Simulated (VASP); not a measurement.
All values below come from PBE GGA, VASP's PBE PAW potentials (set 64) (plane waves; VASP 6.6.1).

The input files of a VASP run:

**KPOINTS**
```
kpoints
0
G
 1 1 1
0 0 0
```

POSCAR:
```
Ti24HO47
1.0
  9.3140107706   0.0000000000   0.0000000000
  0.0000000000   9.3140107706   0.0000000000
  0.0000000000   0.0000000000   8.9087617587
Ti O H
24 47 1
Cartesian
  2.3777514392   2.2794195669   8.9060301925
  9.2762354323   0.0383028019   1.4652920853
  2.3765755500   2.2825961820   2.9672222338
  9.2750603134   0.0378052093   4.4767676052
  2.3775725897   2.2780943927   5.9361264561
  0.0500427995   9.2639680167   7.4254765466
  2.3350687154   6.9833751751   0.0190391544
  0.0235355720   4.6149935562   1.4768061094
  2.2200163532   7.0867995117   2.9703171323
  0.0222492698   4.6127568179   4.4436398196
  2.3340272441   6.9830420949   5.9197745522
  0.0534117303   4.6477916296   7.4147752172
  7.0185789597   2.2964220253   8.8891245324
  4.6995822890   9.2913277380   1.4769834953
  6.9899780003   2.3211639079   2.9684913359
  4.7000926725   9.2923443064   4.4425313754
  7.0186735593   2.2964151460   5.9573368967
  4.6721622622   9.2661649096   7.4137954352
  7.0343418146   6.9364105741   8.9060796753
  4.7234924136   4.5901939109   1.4155067611
  7.0293732797   6.9348381977   2.9664384018
  4.7232742906   4.5885837597   4.5273734237
  7.0336052999   6.9338470678   5.9350574813
  4.5971188956   4.7178987587   7.4259872048
  3.2178651768   3.2807383633   1.5005338391
  1.3991463325   1.4307871876   1.4864630779
  3.7288984401   0.9164327557   0.0098856520
  0.8888407607   3.7541245944   8.9078925673
  3.2170299224   3.2809512648   4.4450871638
  1.3990986233   1.4303742891   4.4586927459
  3.7265324075   0.9152713880   2.9737195996
  0.8751634489   3.7411544851   2.9703750606
  3.2222600142   3.2546479470   7.4269503248
  1.4020558646   1.4259284389   7.4265542849
  3.7294808517   0.9170425459   5.9369755386
  0.8897194585   3.7542211676   5.9417000501
  3.2558095476   7.8709972655   1.5076343155
  1.4391676299   6.0528815965   1.5061888030
  3.7341607211   5.5768671714   0.0242104260
  0.9109568970   8.3984695240   0.0224513019
  3.2554795187   7.8710732082   4.4362345824
  1.4390760322   6.0524168926   4.4377723015
  0.8877694213   8.4207257616   2.9718839376
  3.2381228391   7.8931534362   7.4270619587
  1.4183047329   6.0713738310   7.4268499400
  3.7332152913   5.5771708920   5.9207522870
  0.9106313416   8.3985669588   5.9220094647
  7.8702178756   3.2595749851   1.4875287485
  6.0504606560   1.4384919059   1.4873124312
  8.3927399805   0.9180350022   8.8998539270
  5.5571786464   3.7530568204   8.8871685362
  7.8707088441   3.2592362970   4.4572855223
  6.0507159000   1.4383408075   4.4570940116
  8.3779015673   0.9321100493   2.9721457902
  5.5189078996   3.7896944541   2.9723295476
  7.8840934492   3.2506634961   7.4260775031
  6.0591669378   1.4247218144   7.4263453860
  8.3928719218   0.9172958022   5.9532752987
  5.5566127708   3.7525078162   5.9661823385
  7.8787323903   7.9111515567   1.4856271804
  6.0300101965   6.0918396186   1.4997620739
  8.3930280219   5.5805225975   0.0094799194
  5.5548704035   8.4202752374   8.9076235958
  7.8783465667   7.9110809491   4.4583957001
  6.0295423043   6.0917526239   4.4437519577
  8.3949947628   5.5834777570   2.9739594377
  5.5670296611   8.4336690149   2.9700385580
  7.8840282474   7.9084820867   7.4260841892
  6.0553530889   6.0874580099   7.4267361359
  8.3933049553   5.5800975908   5.9367958827
  5.5541712818   8.4195332423   5.9413288273
  3.7597229687   5.5507853967   2.9719413305
```

INCAR:
```
SYSTEM = Ti24HO47
PREC = Normal; ENCUT = 400; LREAL = Auto
LASPH = T; ISYM = 0
EDIFF = 1E-6; NELM = 100; NELMIN = 4
ALGO = Fast; LMAXMIX = 4
ISMEAR = 0; SIGMA = 0.05
GGA = PE
ISPIN = 2; NUPDOWN = 1
LWAVE = T; LCHARG = F; LORBIT = 11
LHYPERFINE = T
```

POTCAR, in this order: Ti O H (PBE.64 set). Program: vasp_gam. Read from the step before: WAVECAR. The INCAR's line for the spin-polarised start is left out here.

What VASP printed:

### OUTCAR
```
 ion  position               nearest neighbor table
   1  0.255  0.245  1.000-  27 1.92  33 1.96  34 1.97  26 1.97  25 1.99  28 2.10   5 2.97   3 2.97
 Subroutine IBZKPT returns following result:
 Found      1 irreducible k-points:

 Following reciprocal coordinates:
            Coordinates               Weight
  0.000000  0.000000  0.000000      1.000000
   k-points           NKPTS =      1   k-points in BZ     NKDIM =      1   number of bands    NBANDS=    228
   number of dos      NEDOS =    301   number of ions     NIONS =     72
   total plane-waves  NPLWV = 110592
   dimension x,y,z NGX =    48 NGY =   48 NGZ =   48
   dimension x,y,z NGXF=    96 NGYF=   96 NGZF=   96
   ions per type =              24  47   1
   PREC   = normal    normal or accurate (medium, high low for compatibility)
   ISTART =      1    job   : 0-new  1-cont  2-samecut
   ICHARG =      0    charge: 1-file 2-atom 10-const
   ISPIN  =      2    spin polarized calculation?
   LNONCOLLINEAR =      F non collinear calculations
   LSORBIT =      F    spin-orbit coupling
   INIWAV =      1    electr: 0-lowe 1-rand  2-diag
   ENCUT  =  400.0 eV  29.40 Ry    5.42 a.u.  15.19 15.19 14.53*2*pi/ulx,y,z
   NELM   =    100;   NELMIN=  4; NELMDL=  0     # of ELM steps
   EDIFF  = 0.1E-05   stopping-criterion for ELM
   LREAL  =      T    real-space projection
...
```

OSZICAR:
```
       N       E                     dE             d eps       ncg     rms          rms(c)
DAV:   1    -0.628635597268E+03   -0.62864E+03   -0.47401E-04  1374   0.740E-02    0.716E-02
RMM:   2    -0.628635634329E+03   -0.37061E-04   -0.11889E-03  1093   0.764E-02    0.147E-01
RMM:   3    -0.628635527892E+03    0.10644E-03   -0.29584E-04  1022   0.520E-02    0.298E-02
RMM:   4    -0.628635518689E+03    0.92028E-05   -0.59259E-05  1095   0.151E-02    0.847E-03
RMM:   5    -0.628635519424E+03   -0.73509E-06   -0.18119E-05  1069   0.766E-03    0.654E-03
RMM:   6    -0.628635519398E+03    0.26335E-07   -0.23367E-06   728   0.381E-03
   1 F= -.62863552E+03 E0= -.62862274E+03  d E =-.255589E-01  mag=     1.0000
```

OUTCAR:
```
------------------------ aborting loop because EDIFF is reached ----------------------------------------
  FORCE on cell =-STRESS in cart. coord.  units (eV):
  Direction    XX          YY          ZZ          XY          YZ          ZX
  --------------------------------------------------------------------------------------
  Total      -23.5633597    -23.6355965    -20.2762785     -6.3281144      0.1052402     -0.1384982
  in kB      -48.8491463    -48.9989002    -42.0347060    -13.1187994      0.2181731     -0.2871203
  external PRESSURE =     -46.6275842 kB  Pullay stress =       0.0000000 kB
  volume of cell :      772.84
      direct lattice vectors                 reciprocal lattice vectors
     9.314010771  0.000000000  0.000000000     0.107365132  0.000000000  0.000000000
     0.000000000  9.314010771  0.000000000     0.000000000  0.107365132  0.000000000
     0.000000000  0.000000000  8.908761759     0.000000000  0.000000000  0.112249045
 POSITION                                       TOTAL-FORCE (eV/Angst)
 -----------------------------------------------------------------------------------
      2.37775      2.27942      8.90603         0.006286     -0.006779     -0.002891
      9.27624      0.03830      1.46529        -0.004473      0.008402     -0.002146
      2.37658      2.28260      2.96722         0.011145     -0.014218     -0.006569
      9.27506      0.03781      4.47677        -0.007895      0.006080      0.000389
      2.37757      2.27809      5.93613         0.000819      0.004827      0.006333
      0.05004      9.26397      7.42548        -0.014164      0.009959     -0.000409
      2.33507      6.98338      0.01904        -0.009650      0.010031      0.001527
      0.02354      4.61499      1.47681        -0.003610      0.001503      0.007223
      2.22002      7.08680      2.97032        -0.007384      0.009739     -0.002252
      0.02225      4.61276      4.44364         0.001996      0.005299      0.003918
      2.33403      6.98304      5.91977        -0.003153      0.000279     -0.006127
      0.05341      4.64779      7.41478         0.004877     -0.013899     -0.001889
      7.01858      2.29642      8.88912        -0.009275      0.018739      0.006365
      4.69958      9.29133      1.47698        -0.003583      0.000426     -0.001466
      6.98998      2.32116      2.96849        -0.002021      0.005959     -0.003703
      4.70009      9.29234      4.44253         0.001249      0.000001      0.001649
      7.01867      2.29642      5.95734        -0.010419      0.009545     -0.004052
      4.67216      9.26616      7.41380         0.020842      0.001175      0.004876
      7.03434      6.93641      8.90608         0.000945     -0.005677     -0.011020
      4.72349      4.59019      1.41551         0.005513     -0.008741     -0.012802
      7.02937      6.93484      2.96644         0.011264     -0.018283     -0.005043
      4.72327      4.58858      4.52737         0.000335     -0.000674      0.013666
      7.03361      6.93385      5.93506        -0.001468     -0.004358      0.005793
      4.59712      4.71790      7.42599        -0.000687      0.000867     -0.009011
      3.21787      3.28074      1.50053         0.002182     -0.000553     -0.002875
      1.39915      1.43079      1.48646        -0.001045     -0.005953      0.001002
      3.72890      0.91643      0.00989        -0.007264      0.010515      0.000883
      0.88884      3.75412      8.90789        -0.003597     -0.004183      0.001090
      3.21703      3.28095      4.44509         0.005797     -0.000323     -0.004132
      1.39910      1.43037      4.45869        -0.000509     -0.005875     -0.002890
      3.72653      0.91527      2.97372        -0.014587     -0.007064      0.001549
      0.87516      3.74115      2.97038         0.002407      0.005055     -0.004194
      3.22226      3.25465      7.42695         0.007725     -0.000689     -0.000011
      1.40206      1.42593      7.42655        -0.000199      0.003853      0.001936
      3.72948      0.91704      5.93698        -0.003289      0.003366      0.002058
      0.88972      3.75422      5.94170        -0.010736      0.000396      0.003074
      3.25581      7.87100      1.50763         0.011452      0.006434      0.004065
      1.43917      6.05288      1.50619        -0.011110     -0.016321      0.003896
      3.73416      5.57687      0.02421        -0.001171     -0.000293      0.002548
      0.91096      8.39847      0.02245        -0.000076      0.002032      0.004892
      3.25548      7.87107      4.43623         0.009209      0.006216      0.001378
      1.43908      6.05242      4.43777        -0.004478     -0.004932     -0.001179
      0.88777      8.42073      2.97188         0.009289     -0.010158      0.003094
      3.23812      7.89315      7.42706         0.003731     -0.005432     -0.003496
      1.41830      6.07137      7.42685         0.002424     -0.004435      0.000799
      3.73322      5.57717      5.92075         0.010892     -0.006900     -0.006118
      0.91063      8.39857      5.92201         0.006276     -0.003893     -0.007996
      7.87022      3.25957      1.48753         0.004853      0.003125      0.001761
      6.05046      1.43849      1.48731        -0.002676     -0.002367      0.001132
      8.39274      0.91804      8.89985         0.008699     -0.009935      0.002986
      5.55718      3.75306      8.88717        -0.009430      0.005758     -0.001399
      7.87071      3.25924      4.45729        -0.001066     -0.000020     -0.000839
      6.05072      1.43834      4.45709        -0.002854     -0.001723      0.002266
      8.37790      0.93211      2.97215        -0.005368      0.005969     -0.000659
      5.51891      3.78969      2.97233         0.007560     -0.005479     -0.000532
      7.88409      3.25066      7.42608        -0.010540     -0.012564      0.001345
      6.05917      1.42472      7.42635         0.012783      0.013675      0.000544
      8.39287      0.91730      5.95328         0.003752     -0.003139     -0.003785
      5.55661      3.75251      5.96618        -0.009936      0.011780     -0.000903
      7.87873      7.91115      1.48563         0.006733      0.000723      0.004631
      6.03001      6.09184      1.49976        -0.002155     -0.004382      0.003184
      8.39303      5.58052      0.00948        -0.004049      0.003234      0.003155
      5.55487      8.42028      8.90762         0.003046      0.004349     -0.000204
      7.87835      7.91108      4.45840         0.008168      0.000469     -0.000116
      6.02954      6.09175      4.44375        -0.000777     -0.003299      0.004841
      8.39499      5.58348      2.97396         0.007928      0.012328     -0.002673
      5.56703      8.43367      2.97004        -0.000581     -0.005241      0.002279
      7.88403      7.90848      7.42608        -0.008095     -0.004043     -0.002325
      6.05535      6.08746      7.42674         0.004270     -0.003648     -0.003001
      8.39330      5.58010      5.93680        -0.010584      0.005646      0.003874
      5.55417      8.41953      5.94133         0.002593      0.005882      0.001828
      3.75972      5.55079      2.97194        -0.003085      0.001837      0.000878
 -----------------------------------------------------------------------------------
    total drift:                               -0.002807      0.003214      0.006989
  FREE ENERGIE OF THE ION-ELECTRON SYSTEM (eV)
  ---------------------------------------------------
  free  energy   TOTEN  =      -628.6355193980 eV

  energy  without entropy=     -628.6099604924  energy(sigma->0) =     -628.62273995

 total charge

# of ion       s       p       d       tot
------------------------------------------
    1        0.532   1.028   2.537   4.097
    2        0.531   1.028   2.542   4.100
    3        0.535   1.035   2.544   4.113
    4        0.531   1.028   2.541   4.100
    5        0.532   1.029   2.538   4.099
    6        0.526   1.014   2.540   4.080
    7        0.531   1.035   2.526   4.091
    8        0.536   1.044   2.541   4.120
    9        0.539   1.007   2.597   4.144
   10        0.536   1.045   2.542   4.123
   11        0.531   1.034   2.526   4.090
   12        0.535   1.043   2.542   4.120
...
```
(Selected blocks of OUTCAR.)

At this cut-off the stress carries a Pulay error, which pulls relaxed volumes low.  The supercell is sampled at Γ alone, which is coarse: total energies, pressure and levels can be off, energies of defects by several tenths of an eV. The run has a spin-polarised start.

The cell is a neutral supercell of rutile TiO2 in which one H atom replaces one O atom.
